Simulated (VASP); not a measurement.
Computed with PBE GGA, VASP's PBE PAW potentials (set 64) (plane waves; VASP).

VASP input:

**POSCAR**
```
N in layer 4 of a Ge(100) film
1
    8.1458700000     0.0000000000     0.0000000000
    0.0000000000     8.1458700000     0.0000000000
    0.0000000000     0.0000000000    31.3220000000
Ge N H
43 1 16
Direct
  0.9999981875   0.9999376934   0.2709063030
  0.2502205259   0.0000753948   0.3151378565
  0.2497926945   0.2499952346   0.3620663234
  0.0000174294   0.2500195756   0.4080352135
  0.9999465349   0.9998645810   0.4538316479
  0.2473770341   0.0000137881   0.5005239960
  0.2235963743   0.2505858009   0.5513735190
  0.0009055400   0.0283250441   0.6332880256
  0.2501824876   0.0022254684   0.6843306221
  0.2502601191   0.2499847386   0.7289864992
  0.9999982817   0.5000602746   0.2709074821
  0.2502356240   0.4999231089   0.3151410660
  0.2492613059   0.7500161449   0.3620479335
  0.0000321877   0.7499889017   0.4080282047
  0.9999481088   0.5001340509   0.4538473220
  0.2475583860   0.4999557936   0.5004967671
  0.2502660386   0.7499654521   0.5459750849
  0.0000419077   0.7501000098   0.5911414924
  0.0009448908   0.4713128697   0.6330596209
  0.2501792818   0.4977861699   0.6843184233
  0.2483902008   0.7499678371   0.7285709514
  0.4999937479   0.9999909412   0.2708474890
  0.7497911920   0.0000603376   0.3151383846
  0.7501976883   0.2499946279   0.3620698163
  0.5000137321   0.2500481008   0.4079647432
  0.4999623606   0.0025487356   0.4542647779
  0.7526036971   0.0000270261   0.5005071762
  0.7758116656   0.2505181494   0.5509800860
  0.5002029902   0.2500205236   0.5925587215
  0.4999253504   0.9998072116   0.6382031880
  0.7497016065   0.0025171649   0.6842905876
  0.7497389072   0.2499818497   0.7290132218
  0.4999936772   0.5000052829   0.2708463232
  0.7497752863   0.4999380790   0.3151416378
  0.7507006454   0.7500179682   0.3620514802
  0.4999936710   0.7499383448   0.4078021834
  0.4999604493   0.4975890806   0.4542537770
  0.7524370487   0.4999166212   0.5004836393
  0.7496991169   0.7499668767   0.5459588870
  0.5000292760   0.7500078262   0.5919389275
  0.4999229161   0.5001761800   0.6381986403
  0.7497001141   0.4974793330   0.6842769179
  0.7518043388   0.7499714047   0.7285517354
  0.0025288469   0.2516686558   0.5931724979
  0.9999930382   0.1505290481   0.2396393837
  0.0000054695   0.8495433722   0.2396440229
  0.4002313374   0.2500109159   0.7604604736
  0.0997937139   0.2500021923   0.7604351265
  0.0000049365   0.6504599802   0.2396454551
  0.9999926356   0.3494705977   0.2396395868
  0.4010035861   0.7499916185   0.7604695240
  0.0998550461   0.7500084067   0.7604688651
  0.5000076671   0.1505267061   0.2396354989
  0.4999987234   0.8495006737   0.2396388063
  0.9002217045   0.2500025932   0.7604340964
  0.5997517596   0.2500123100   0.7604618357
  0.4999989110   0.6505016245   0.2396391627
  0.5000080576   0.3494729902   0.2396345589
  0.9001992452   0.7500070157   0.7604647126
  0.5989757026   0.7499867006   0.7604366975
```

**KPOINTS**
```
K-points
0
gamma
3 3 1
```

### INCAR
```
SYSTEM = N in layer 4 of a Ge(100) film
PREC = Normal
ENCUT = 450
EDIFF = 1E-6
NELM = 100
ALGO = Normal
LREAL = Auto
LASPH = .TRUE.
ISMEAR = 0
SIGMA = 0.05
GGA = PE
LMAXMIX = 4
LWAVE = .FALSE.
LCHARG = .FALSE.
NELMIN = 4
LDIPOL = .TRUE.
IDIPOL = 3
DIPOL = 0.5 0.5 0.5
SYMPREC = 1E-4
ISPIN = 2
NUPDOWN = 1
MAGMOM = 60*0.0167
LORBIT = 11
LVHAR = .TRUE.
```

POTCAR, in this order: Ge N H (PBE.64 set). Program: vasp_std. Read from the step before: WAVECAR.

What VASP printed:

### OUTCAR
```
 ion  position               nearest neighbor table
   1  1.000  1.000  0.271-  46 1.57  45 1.57  23 2.46   2 2.46
   2  0.250  0.000  0.315-  22 2.46   1 2.46   3 2.51  13 2.51
   3  0.250  0.250  0.362-   4 2.49  25 2.49  12 2.51   2 2.51
   4  0.000  0.250  0.408-   5 2.49  15 2.49   3 2.49  24 2.49
   5  1.000  1.000  0.454-  27 2.49   6 2.49  14 2.49   4 2.49
   6  0.247  0.000  0.501-  17 2.49   5 2.49  26 2.52   7 2.60
   7  0.224  0.251  0.551-  44 2.23  16 2.59   6 2.60  29 2.60
   8  0.001  0.028  0.633-  44 2.21   9 2.59  31 2.60  18 2.62
   9  0.250  0.002  0.684-  10 2.46  21 2.48  30 2.50   8 2.59
  10  0.250  0.250  0.729-  47 1.57  48 1.57   9 2.46  20 2.46
  11  1.000  0.500  0.271-  49 1.57  50 1.57  34 2.46  12 2.46
  12  0.250  0.500  0.315-  33 2.46  11 2.46   3 2.51  13 2.51
  13  0.249  0.750  0.362-  14 2.49  36 2.50   2 2.51  12 2.51
  14  0.000  0.750  0.408-  13 2.49  35 2.49   5 2.49  15 2.49
  15  1.000  0.500  0.454-  38 2.49  14 2.49  16 2.49   4 2.49
  16  0.248  0.500  0.500-  17 2.49  15 2.49  37 2.52   7 2.59
  17  0.250  0.750  0.546-  18 2.48   6 2.49  16 2.49  40 2.49
  18  0.000  0.750  0.591-  17 2.48  39 2.48   8 2.62  19 2.62
  19  0.001  0.471  0.633-  44 2.18  20 2.60  42 2.61  18 2.62
  20  0.250  0.498  0.684-  10 2.46  21 2.48  41 2.50  19 2.60
  21  0.248  0.750  0.729-  52 1.57  51 1.59  20 2.48   9 2.48
  22  0.500  1.000  0.271-  54 1.57  53 1.57   2 2.46  23 2.46
  23  0.750  0.000  0.315-  22 2.46   1 2.46  24 2.51  35 2.51
  24  0.750  0.250  0.362-   4 2.49  25 2.49  23 2.51  34 2.51
  25  0.500  0.250  0.408-  26 2.48  37 2.48  24 2.49   3 2.49
  26  0.500  0.003  0.454-  25 2.48   6 2.52  27 2.52  36 2.52
  27  0.753  0.000  0.501-  39 2.49   5 2.49  26 2.52  28 2.59
  28  0.776  0.251  0.551-  44 2.27  38 2.58  27 2.59  29 2.60
  29  0.500  0.250  0.593-  41 2.49  30 2.49  28 2.60   7 2.60
  30  0.500  1.000  0.638-  29 2.49  31 2.49   9 2.50  40 2.50
  31  0.750  0.003  0.684-  32 2.45  43 2.48  30 2.49   8 2.60
  32  0.750  0.250  0.729-  56 1.57  55 1.57  31 2.45  42 2.46
  33  0.500  0.500  0.271-  57 1.57  58 1.57  12 2.46  34 2.46
  34  0.750  0.500  0.315-  33 2.46  11 2.46  24 2.51  35 2.51
  35  0.751  0.750  0.362-  14 2.49  36 2.49  23 2.51  34 2.51
  36  0.500  0.750  0.408-  35 2.49  13 2.50  37 2.52  26 2.52
  37  0.500  0.498  0.454-  25 2.48  16 2.52  38 2.52  36 2.52
  38  0.752  0.500  0.500-  39 2.49  15 2.49  37 2.52  28 2.58
  39  0.750  0.750  0.546-  18 2.48  27 2.49  38 2.49  40 2.49
...
```

OSZICAR:
```
       N       E                     dE             d eps       ncg     rms          rms(c)
DAV:   1    -0.247488439770E+03   -0.24749E+03   -0.28533E-04  3872   0.867E-02    0.344E-02
DAV:   2    -0.247488446522E+03   -0.67516E-05   -0.59790E-04  4208   0.165E-01    0.345E-02
DAV:   3    -0.247488315687E+03    0.13083E-03   -0.16865E-04  3824   0.948E-02    0.617E-03
DAV:   4    -0.247488318042E+03   -0.23546E-05   -0.44316E-05  2992   0.157E-02    0.440E-03
DAV:   5    -0.247488317409E+03    0.63313E-06   -0.78442E-06  3112   0.614E-03
   1 F= -.24748832E+03 E0= -.24748227E+03  d E =-.120975E-01  mag=     1.0000
```

### OUTCAR
```
------------------------ aborting loop because EDIFF is reached ----------------------------------------
  FORCE on cell =-STRESS in cart. coord.  units (eV):
  Direction    XX          YY          ZZ          XY          YZ          ZX
  --------------------------------------------------------------------------------------
  Total        2.1951161      1.5350352    -12.8737131      0.0108596     -0.0691320      0.2003618
  in kB        1.6921686      1.1833262     -9.9240735      0.0083715     -0.0532924      0.1544547
  external PRESSURE =      -2.3495262 kB  Pullay stress =       0.0000000 kB
  volume of cell :     2078.38
      direct lattice vectors                 reciprocal lattice vectors
     8.145870000  0.000000000  0.000000000     0.122761596  0.000000000  0.000000000
     0.000000000  8.145870000  0.000000000     0.000000000  0.122761596  0.000000000
     0.000000000  0.000000000 31.322000000     0.000000000  0.000000000  0.031926441
 POSITION                                       TOTAL-FORCE (eV/Angst)
 -----------------------------------------------------------------------------------
      8.14586      8.14536      8.48533        -0.000342      0.003050     -0.453997
      2.03826      0.00061      9.87075         0.004020      0.006977      0.262955
      2.03478      2.03643     11.34064        -0.004945      0.000996     -0.128284
      0.00014      2.03663     12.78048        -0.002013      0.000141     -0.042655
      8.14543      8.14477     14.21491         0.007876     -0.037654     -0.000219
      2.01510      0.00011     15.67741        -0.145703      0.272647      0.270353
      1.82139      2.04124     17.27012         0.000808     -0.016268      0.006436
      0.00738      0.23073     19.83585        -0.032580     -0.111582      0.061440
      2.03795      0.01813     21.43460        -0.188628      0.152760     -0.541076
      2.03859      2.03634     22.83332         0.095676      0.003222      0.641630
      8.14586      4.07343      8.48536        -0.000411     -0.002497     -0.452858
      2.03839      4.07231      9.87085         0.003026     -0.006208      0.262573
      2.03045      6.10953     11.34007        -0.016173     -0.004289     -0.175232
      0.00026      6.10931     12.78026        -0.002195     -0.000637     -0.057923
      8.14545      4.07403     14.21541         0.004548      0.040944     -0.001439
      2.01658      4.07257     15.67656        -0.152263     -0.249885      0.261598
      2.03863      6.10912     17.10103        -0.016882      0.002609     -0.109674
      0.00034      6.11022     18.51573         0.009789     -0.000607      0.246881
      0.00770      3.83925     19.82869        -0.033599      0.154644      0.116777
      2.03793      4.05490     21.43422        -0.198921     -0.157369     -0.554597
      2.02335      6.10914     22.82030        -0.075649     -0.000544      0.497231
      4.07288      8.14580      8.48349         0.000310      0.006124     -0.467161
      6.10770      0.00049      9.87076        -0.007101      0.007486      0.263451
      6.11101      2.03642     11.34075         0.005838      0.001114     -0.129221
      4.07305      2.03686     12.77827        -0.000386     -0.001318     -0.099385
      4.07263      0.02076     14.22848        -0.004291      0.076283      0.221771
      6.13061      0.00022     15.67689         0.137817      0.254591      0.243566
      6.31966      2.04069     17.25780         0.036049     -0.026549      0.029491
      4.07459      2.03663     18.56012        -0.000208      0.006077     -0.079701
      4.07233      8.14430     19.98980         0.005293      0.075732      0.165211
      6.10697      0.02050     21.43335         0.222114      0.152702     -0.557129
      6.10728      2.03632     22.83415        -0.098712      0.003010      0.643721
      4.07288      4.07298      8.48345         0.000313     -0.005513     -0.467037
      6.10757      4.07243      9.87087        -0.006070     -0.006656      0.263145
      6.11511      6.10955     11.34018         0.017123     -0.004371     -0.173474
      4.07288      6.10890     12.77318        -0.003973      0.006513      0.113465
      4.07261      4.05330     14.22814         0.003502     -0.082207      0.208957
      6.12925      4.07226     15.67615         0.139195     -0.233682      0.235346
      6.10695      6.10913     17.10052         0.018327      0.001541     -0.102325
      4.07317      6.10947     18.54071        -0.002163     -0.001108      0.045367
      4.07231      4.07437     19.98966         0.009135     -0.070397      0.174254
      6.10696      4.05240     21.43292         0.233806     -0.159021     -0.575115
      6.12410      6.10917     22.81970         0.069859     -0.001606      0.474785
      0.02060      2.05006     18.57935        -0.036722     -0.049148      0.000753
      8.14581      1.22619      7.50598        -0.000981     -0.149591      0.189650
      0.00004      6.92027      7.50613        -0.000539      0.146139      0.182354
      3.26023      2.03656     23.81914        -0.150499     -0.000016     -0.164455
      0.81291      2.03649     23.81835         0.178618     -0.000252     -0.237354
      0.00004      5.29856      7.50617        -0.000532     -0.146136      0.182389
      8.14581      2.84674      7.50599        -0.000969      0.150113      0.189443
      3.26652      6.10933     23.81943        -0.280030     -0.000732     -0.414418
      0.81341      6.10947     23.81941         0.146596      0.000520     -0.190447
      4.07300      1.22617      7.50586        -0.000713     -0.143358      0.179254
      4.07292      6.91992      7.50597        -0.000890      0.145664      0.180496
      7.33309      2.03649     23.81832        -0.176417     -0.000292     -0.233713
      4.88550      2.03657     23.81919         0.145293     -0.000073     -0.158965
      4.07293      5.29890      7.50598        -0.000907     -0.145488      0.180432
      4.07300      2.84676      7.50583        -0.000713      0.143478      0.178886
      7.33291      6.10946     23.81928        -0.141180      0.000605     -0.184766
      4.87918      6.10929     23.81840         0.289371     -0.000629     -0.421443
 -----------------------------------------------------------------------------------
    total drift:                                0.039620     -0.011475     -0.146938
  FREE ENERGIE OF THE ION-ELECTRON SYSTEM (eV)
  ---------------------------------------------------
  free  energy   TOTEN  =      -247.4883174085 eV

  energy  without entropy=     -247.4762199562  energy(sigma->0) =     -247.48226868

 total charge

# of ion       s       p       d       tot
------------------------------------------
    1        1.103   1.355   0.079   2.537
    2        1.123   1.233   0.053   2.409
    3        1.130   1.206   0.054   2.389
    4        1.132   1.212   0.055   2.399
    5        1.133   1.214   0.055   2.403
    6        1.139   1.182   0.051   2.372
    7        1.160   1.020   0.055   2.236
    8        1.152   1.024   0.055   2.230
    9        1.126   1.217   0.051   2.394
   10        1.102   1.358   0.080   2.540
   11        1.103   1.355   0.079   2.537
   12        1.123   1.233   0.053   2.409
   13        1.132   1.204   0.054   2.390
   14        1.133   1.214   0.055   2.403
   15        1.133   1.214   0.055   2.402
   16        1.139   1.184   0.052   2.374
   17        1.133   1.221   0.056   2.410
   18        1.147   1.154   0.048   2.349
   19        1.149   1.028   0.057   2.234
   20        1.126   1.216   0.051   2.393
   21        1.104   1.328   0.077   2.509
   22        1.102   1.357   0.079   2.539
   23        1.123   1.233   0.053   2.409
   24        1.130   1.206   0.054   2.389
...
```
(Selected blocks of OUTCAR.)

This is a single static step at fixed positions and a fixed cell, not a relaxation. The electronic loop converged, but forces of up to 0.65 eV/Å remain, so the geometry is not a minimum. N sits near the centre of its four Ge neighbours (2.18 to 2.27 Å), and an off-centre site was not tried here.

The cell is a thin slab with vacuum, built from Ge (diamond).
